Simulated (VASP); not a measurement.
The system is HoO.

```
Ho O
1.0
     3.06403    0.00000    0.00000
    -1.53202    2.65353    0.00000
     0.00000    0.00000    2.99034
Ho O
1 1
Direct
  0.00000 0.00000 0.00000
  0.66667 0.33333 0.50000
```

The cell comes from a database or a generator and needn't be the stable form of this composition.

Base run:

| Quantity | Value |
| --- | --- |
| Program | VASP 6.6.1 |
| Functional | r2SCAN |
| Potentials or basis | VASP PAW PBE potentials, release 64 (Ho, O) |
| Cutoff | 520 eV |
| k mesh | 7 × 7 × 6 |
| Occupations | gaussian, width 0.05 eV |
| Spin | no spin polarisation |
| Hubbard terms | Ho f U = 2 eV |

Its results: band gap on the k mesh none (metal or under the smearing width); pressure 30.6 GPa.

Problem. After a change of settings the same cell gave: band gap on the k mesh none (metal or under the smearing width); pressure 19.6 GPa. Which change was it?
A. functional from r2SCAN to PBEsol; hubbard terms from Ho f U = 2 eV to Ho f U = 7 eV
B. spin from no spin polarisation to collinear spin, random start; further incar settings from ALGO = Normal; EDIFF = 1e-06; NBANDS = 20 to ALGO = Normal; EDIFF = 1e-06
C. hubbard terms from Ho f U = 2 eV to Ho f U = 4 eV; further incar settings from ALGO = Normal; EDIFF = 1e-06; NBANDS = 20 to ALGO = Normal; EDIFF = 1e-07
D. functional from r2SCAN to PBEsol; further incar settings from ALGO = Normal; EDIFF = 1e-06; NBANDS = 20 to ALGO = Normal; EDIFF = 1e-07

Solution. D.

Caveats: the PAW data sets were made with another functional, which shifts forces and pressure a little; an odd number of electrons without spin polarisation forces a metal; a magnetic or distorted state may lie lower; the run has no spin polarisation; U without spin polarisation on a metal has little footing; the pressure on the cell as given is tens of GPa (some runs).

Not every run made on this cell is shown here.

Wall-clock times with 2 atoms in the input: PBEsol+U single point (2 runs), 44 to 79 s each; r2SCAN+U single point (4 runs), 51 s to 2.4 min each. They ran on one MPI rank of various AMD EPYC and Intel Xeon processors. Launch command: `mpirun -np 1 vasp_std > vasp.out`. Each time covers all that its run computed. The hosts were shared with other jobs.
